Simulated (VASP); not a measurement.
Calculation: PBEsol GGA, VASP's PBE PAW potentials (set 64) (plane waves; VASP 6.6.1).

VASP input:

INCAR:
```
SYSTEM = TiHg
PREC = Accurate
ENCUT = 300
EDIFF = 1E-6
NELM = 100
ALGO = Normal
LREAL = .FALSE.
LASPH = .TRUE.
ISMEAR = 0
SIGMA = 0.05
GGA = PS
LMAXMIX = 6
LWAVE = .FALSE.
LCHARG = .FALSE.
ISIF = 2
```

**POSCAR**
```
TiHg
1
    2.9488200000     0.0000000000     0.0000000000
    0.0000000000     2.9488200000     0.0000000000
    0.0000000000     0.0000000000     3.9601800000
Hg Ti
1 1
Direct
  0.0074850000  -0.0017860000   0.0036190000
  0.4925150000   0.5017860000   0.4963810000
```

File KPOINTS:
```
Automatic mesh
0
Gamma
9 9 7
0 0 0
```

POTCAR, in this order: Hg Ti_sv (PBE.64 set). Program: vasp_std.

At this cut-off the stress carries a Pulay error, which pulls relaxed volumes low. Unless said otherwise, spin-orbit coupling is left out, though it shifts the bands of the heavy elements here.

Problem. What does the run give for the energy per atom (σ→0), pressure, largest force, band gap (on the k-mesh)?

Solution. 
| Property | Value |
|---|---|
| energy per atom (σ→0) | -439.8 kJ/mol of atoms |
| band gap (on the k-mesh) | none (metal, semimetal or under 0.01 eV) |
| pressure | 52.7 kbar |
| largest force | 0.257 eV/Å |

OSZICAR:
```
...
DAV:   7    -0.914894775753E+01    0.10550E+00   -0.77034E-01 10896   0.787E+00    0.427E+00
DAV:   8    -0.912333675101E+01    0.25611E-01   -0.14735E-01 10448   0.337E+00    0.171E+00
DAV:   9    -0.911913813017E+01    0.41986E-02   -0.17876E-02 10592   0.152E+00    0.208E-01
DAV:  10    -0.911879752230E+01    0.34061E-03   -0.23701E-03 10968   0.366E-01    0.609E-02
DAV:  11    -0.911880712861E+01   -0.96063E-05   -0.91095E-05 10048   0.961E-02    0.264E-02
DAV:  12    -0.911880807963E+01   -0.95102E-06   -0.12265E-05 10896   0.304E-02    0.571E-03
DAV:  13    -0.911880822846E+01   -0.14883E-06   -0.83172E-07  5088   0.103E-02
   1 F= -.91188082E+01 E0= -.91163769E+01  d E =-.486261E-02
```

The structure comes from a measured TiHg entry of the Crystallography Open Database, whose conditions weren't checked. Its lattice vectors were scaled by 0.98, so the cell is compressed, and the pressure is not that of the measured cell. The cell was not relaxed at this level, and atoms are displaced from their ideal sites.
